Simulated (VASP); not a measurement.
# YCo2Si2 (I4/mmm) in VASP: single point with r2SCAN

Aim: the single point of YCo2Si2 with r2SCAN.

Program: VASP 6.6.1. These are calculated values, not measurements. Logs are shortened: lines on timing, memory, paths and dates and some standing lists are left out, and cuts for length are marked.

**1. The cell of the first run**

The structure is tetragonal, space group I4/mmm (No. 139). Conventional cell: a = 4.017 Å, b = 4.017 Å, c = 9.993 Å, α = 90.00°, β = 90.00°, γ = 90.00°. Within 4.1 Å of Y (site symmetry 4/mmm) lie 10 Si at 3.09 to 3.78 Å and 8 Co at 3.21 Å and 4 Y at 4.02 Å. Si (site symmetry 4mm) has 4 Co at 2.38 Å and 1 Si at 2.44 Å and 4 Y at 3.09 Å within 3.1 Å. Co (site symmetry -4m2) has 4 Si at 2.38 Å and 4 Co at 2.84 Å and 4 Y at 3.21 Å within 3.3 Å.

**2. Single point, r2SCAN**

Contents of POSCAR:

```
YCo2Si2
1.0
    0.0000000000      4.0169730000      0.0000000000
    4.0169730000      0.0000000000      0.0000000000
    2.0084860000      2.0084860000     -4.9964960000
Y Si Co
1 2 2
Direct
    0.0000000000      0.0000000000      0.0000000000
    0.3780000000      0.3780000000      0.2440000000
    0.6220000000      0.6220000000      0.7560000000
    0.7500000000      0.2500000000      0.5000000000
    0.2500000000      0.7500000000      0.5000000000
```

Contents of INCAR.step1:

```
SYSTEM = YCo2Si2
ALGO = Normal ; EDIFF = 1E-4
ENCUT = 520 ; GGA = PE
ISMEAR = -1 ; LASPH = .True.
LCHARG = .False. ; LREAL = .False.
LWAVE = .True. ; NBANDS = 26
NELM = 80 ; PREC = Accurate
SIGMA = 0.0133
```

Contents of INCAR.step2:

```
SYSTEM = YCo2Si2
ALGO = Normal ; EDIFF = 1E-6
ENCUT = 520 ; ISIF = 2
ISMEAR = -1 ; ISTART = 1
LASPH = .True. ; LCHARG = .False.
LMIXTAU = .True. ; LREAL = .False.
LWAVE = .False. ; METAGGA = R2SCAN
NBANDS = 26 ; NELM = 80
PREC = Accurate ; SIGMA = 0.0133
```

Contents of KPOINTS:

```
k-points
0
Gamma
  9 9 9
  0 0 0
```

Potentials or basis: VASP PAW PBE potentials, release 64 (Y_sv, Si, Co).

Command:

```sh
$ cat potpaw_PBE.64/Y_sv/POTCAR potpaw_PBE.64/Si/POTCAR potpaw_PBE.64/Co/POTCAR > POTCAR
$ cp INCAR.step1 INCAR
$ mpirun -np 1 vasp_std > vasp.out
$ cp INCAR.step2 INCAR
$ mpirun -np 1 vasp_std > vasp.out
```

OUTCAR:

```text
SYSTEM = YCo2Si2
   EDIFF = 1E-6
   ENCUT = 520
   ISIF = 2
   ISMEAR = -1
   ISTART = 1
   LASPH = .True.
   LREAL = .False.
   METAGGA = R2SCAN
   NELM = 80
   PREC = Accurate

 ion  position               nearest neighbor table
   1  0.000  0.000  0.000-   2 3.09   3 3.09   3 3.09   3 3.09   2 3.09   2 3.09   3 3.09   2 3.09
                             5 3.21   4 3.21   5 3.21   4 3.21   4 3.21   5 3.21   5 3.21   4 3.21
   2  0.378  0.378  0.244-   4 2.38   5 2.38   5 2.38   4 2.38   3 2.44   1 3.09   1 3.09   1 3.09
                             1 3.09
   3  0.622  0.622  0.756-   4 2.38   5 2.38   5 2.38   4 2.38   2 2.44   1 3.09   1 3.09   1 3.09
                             1 3.09
   4  0.750  0.250  0.500-   2 2.38   3 2.38   2 2.38   3 2.38   5 2.84   5 2.84   5 2.84   5 2.84
                             1 3.21   1 3.21   1 3.21   1 3.21
   5  0.250  0.750  0.500-   2 2.38   3 2.38   2 2.38   3 2.38   4 2.84   4 2.84   4 2.84   4 2.84
                             1 3.21   1 3.21   1 3.21   1 3.21

  LATTYP: Found a body centered tetragonal cell.
 ALAT       =     4.0169730000
 C/A-ratio  =     2.4876921005

  Lattice vectors:

 A1 = (  -2.0084860000,   2.0084870000,   4.9964960000)
 A2 = (   2.0084870000,  -2.0084860000,   4.9964960000)
 A3 = (   2.0084860000,   2.0084860000,  -4.9964960000)

Analysis of symmetry for initial positions (statically):
=====================================================================
 Subroutine PRICEL returns:
 Original cell was already a primitive cell.

 Routine SETGRP: Setting up the symmetry group for a
 body centered tetragonal supercell.

 Subroutine GETGRP returns: Found 16 space group operations
 (whereof 16 operations were pure point group operations)
 out of a pool of 16 trial point group operations.

The static configuration has the point symmetry D_4h.

Analysis of symmetry for dynamics (positions and initial velocities):
=====================================================================
 Subroutine PRICEL returns:
 Original cell was already a primitive cell.

 Routine SETGRP: Setting up the symmetry group for a
 body centered tetragonal supercell.

 Subroutine GETGRP returns: Found 16 space group operations
 (whereof 16 operations were pure point group operations)
 out of a pool of 16 trial point group operations.

The dynamic configuration has the point symmetry D_4h.

 Subroutine INISYM returns: Found 16 space group operations
 (whereof 16 operations are pure point group operations),
 and found     1 'primitive' translations

----------------------------------------------------------------------------------------
[... 104 lines left out ...]
   NFREE  =      0    steps in history (QN), initial steepest desc. (CG)
   ISIF   =      2    stress and relaxation
   ISYM   =      2    0-nonsym 1-usesym 2-fastsym
   POTIM  = 0.5000    time-step for ionic-motion
   TEBEG  =    0.0;   TEEND  =   0.0 temperature during run
   PSTRESS=    0.0 pullay stress
   NELECT =      37.0000    total number of electrons
   NUPDOWN=      -1.0000    fix difference up-down
   EMIN   =  10.00;   EMAX   =-10.00  energy-range for DOS
   EFERMI =   0.00;   METHOD = LEGACY
   ISMEAR =    -1;   SIGMA  =   0.01  broadening in eV -4-tet -1-fermi 0-gaus
   EFERMI_NEDOS =   21; number of points for ismear=-14 and -15
   IALGO  =     38    algorithm
   IMIX   =      4    mixing-type and parameters
     AMIX     =   0.40;   BMIX     =  1.00
     AMIX_MAG =   1.60;   BMIX_MAG =  1.00
  volume/ion in A,a.u.               =      16.12       108.82
  Fermi-wavevector in a.u.,A,eV,Ry     =   1.262760  2.386271 21.695358  1.594564
  Thomas-Fermi vector in A             =   2.396152
   LORBIT       =      0    0 simple, 1 ext, 2 COOP (PROOUT), +10 PAW based schemes
   METAGGA = R2SCAN    functional components
   LHFCALC =     F    Hartree Fock is set to
   AEXX    =    0.0000 exact exchange contribution
   IVDW    =     0    specifies the selected vdW correction
   LEPSILON=     F    determine dielectric tensor
   LRPA    =     F    only Hartree local field effects (RPA)
 non-spin polarized calculation
  energy-cutoff  :      520.00
  volume of cell :       80.62
 maximum number of plane-waves:      2203
 NGX is ok and might be reduce to    30
   NGX = 15   NGY = 15   NGZ = 21

 number of electron      36.9999986 magnetization

 Free energy of the ion-electron system (eV)
  ---------------------------------------------------
  ext. energy  EPLUGINS =         0.00000000
  ---------------------------------------------------
  free energy    TOTEN  =       -67.61036523 eV

  energy without entropy =      -67.60892787  energy(sigma->0) =      -67.60964655

 E-fermi :   7.2061     XC(G=0): -12.0201

 val. band max:        7.2006028177   @ k =  -0.2222   0.0000   0.2222
 cond. band min:       7.2148873190   @ k =   0.3333   0.1111  -0.0000
 fundamental gap:      0.0142845012
 Fermi energy:         7.2060607495

 k-point     1 :       0.0000    0.0000    0.0000
  band No.  band energies     occupation
      1     -36.7979      2.00000
      2     -16.1196      2.00000
      3     -16.1196      2.00000
      4     -16.1098      2.00000
      5      -3.9127      2.00000
      6       0.5427      2.00000
[... 685 lines left out ...]
     25      12.0793      0.00000
     26      12.1883      0.00000

 [... further k-points ...]

------------------------ aborting loop because EDIFF is reached ----------------------------------------

  FORCE on cell =-STRESS in cart. coord.  units (eV):
  Direction    XX          YY          ZZ          XY          YZ          ZX
  --------------------------------------------------------------------------------------
  -------------------------------------------------------------------------------------
  Total       -8.0064992     -8.0064992     -6.7531407     -0.0000000     -0.0000007     -0.0000007
  in kB     -159.1072162   -159.1072162   -134.2001535     -0.0000000     -0.0000134     -0.0000134
  external PRESSURE =    -150.8048620 kB  Pullay stress =       0.0000000 kB

 VOLUME and BASIS-vectors are now :
 -----------------------------------------------------------------------------
  energy-cutoff  :      520.00
  volume of cell :       80.62
      direct lattice vectors                 reciprocal lattice vectors
     0.000000000  4.016973000  0.000000000     0.000000000  0.248943670  0.100070104
     4.016973000  0.000000000  0.000000000     0.248943670  0.000000000  0.100070104
     2.008486000  2.008486000 -4.996496000     0.000000000  0.000000000 -0.200140258

 POSITION                                       TOTAL-FORCE (eV/Angst)
 -----------------------------------------------------------------------------------
      0.00000      0.00000      0.00000         0.000000     -0.000000     -0.000000
      2.00849      2.00849     -1.21915        -0.000000     -0.000000     -1.537979
      4.01697      4.01697     -3.77735         0.000000      0.000000      1.537979
      2.00849      4.01697     -2.49825        -0.000000      0.000000     -0.000000
      4.01697      2.00849     -2.49825         0.000000     -0.000000     -0.000000
 -----------------------------------------------------------------------------------
    total drift:                                0.000000     -0.000000     -0.000000

  FREE ENERGIE OF THE ION-ELECTRON SYSTEM (eV)
  ---------------------------------------------------
  free  energy   TOTEN  =       -67.6103652324 eV

  energy  without entropy=      -67.6089278729  energy(sigma->0) =      -67.60964655
```

OSZICAR.step1:

```text
N       E                     dE             d eps       ncg     rms          rms(c)
DAV:   1     0.230689284968E+03    0.23069E+03   -0.16399E+04  3900   0.149E+03
DAV:   2    -0.225586456625E+02   -0.25325E+03   -0.24397E+03  3904   0.339E+02
DAV:   3    -0.386469283624E+02   -0.16088E+02   -0.15554E+02  5016   0.913E+01
DAV:   4    -0.395053118188E+02   -0.85838E+00   -0.85207E+00  6614   0.179E+01
DAV:   5    -0.395182505989E+02   -0.12939E-01   -0.12926E-01  5276   0.193E+00    0.351E+01
DAV:   6    -0.523439399660E+02   -0.12826E+02   -0.98391E+01  5048   0.129E+02    0.367E+01
DAV:   7    -0.350162926693E+02    0.17328E+02   -0.50498E+01  5244   0.103E+02    0.157E+01
DAV:   8    -0.355159062770E+02   -0.49961E+00   -0.58299E+00  5432   0.117E+01    0.135E+01
DAV:   9    -0.351303788565E+02    0.38553E+00   -0.10805E+00  5822   0.121E+01    0.539E+00
DAV:  10    -0.351245856460E+02    0.57932E-02   -0.82588E-02  5274   0.179E+00    0.120E+00
DAV:  11    -0.351222342743E+02    0.23514E-02   -0.25758E-02  6038   0.205E+00    0.595E-01
DAV:  12    -0.351216455809E+02    0.58869E-03   -0.19040E-03  5100   0.332E-01    0.460E-01
DAV:  13    -0.351210974210E+02    0.54816E-03   -0.27588E-03  5910   0.476E-01    0.132E-01
DAV:  14    -0.351210245165E+02    0.72904E-04   -0.45833E-04  4842   0.152E-01
   1 F= -.35121025E+02 E0= -.35120194E+02  d E =-.166136E-02
```

It took 9.3 min on 1 thread of Intel Xeon Platinum 8259CL at 2.50GHz (Skylake/Cascade Lake), shared host; peak memory 0.34 GiB.

Results:

| Property | Result |
| --- | --- |
| Free energy | -67.6104 eV |
| Pressure | -15.1 GPa |
| Largest force | 1.538 eV/Å |
| Band gap on the k mesh | zero (an odd number of electrons rules out a gap without spin polarisation) |

Forces on the atoms (eV/Å):
```
Y    0.000  0.000  0.000
Si   0.000  0.000 -1.538
Si   0.000  0.000  1.538
Co   0.000  0.000  0.000
Co   0.000  0.000  0.000
```

Stress tensor (GPa, compression positive):
```
-15.91   0.00   0.00
  0.00 -15.91   0.00
  0.00   0.00 -13.42
```

Levels at points of the mesh, in eV from the Fermi level:
| k point | band 17 | band 18 | band 19 | band 20 | band 21 | band 22 |
| --- | --- | --- | --- | --- | --- | --- |
| (0.00, 0.00, 0.00) | -0.67 | -0.67 | -0.33 | 0.04 | 1.81 | 1.81 |

Caveat: the cell stands under tension; the PAW data sets were made with another functional, which shifts forces and pressure a little; the run has no spin polarisation. Spin polarisation is off, so any magnetic state and its effect on volume and gap are missing.
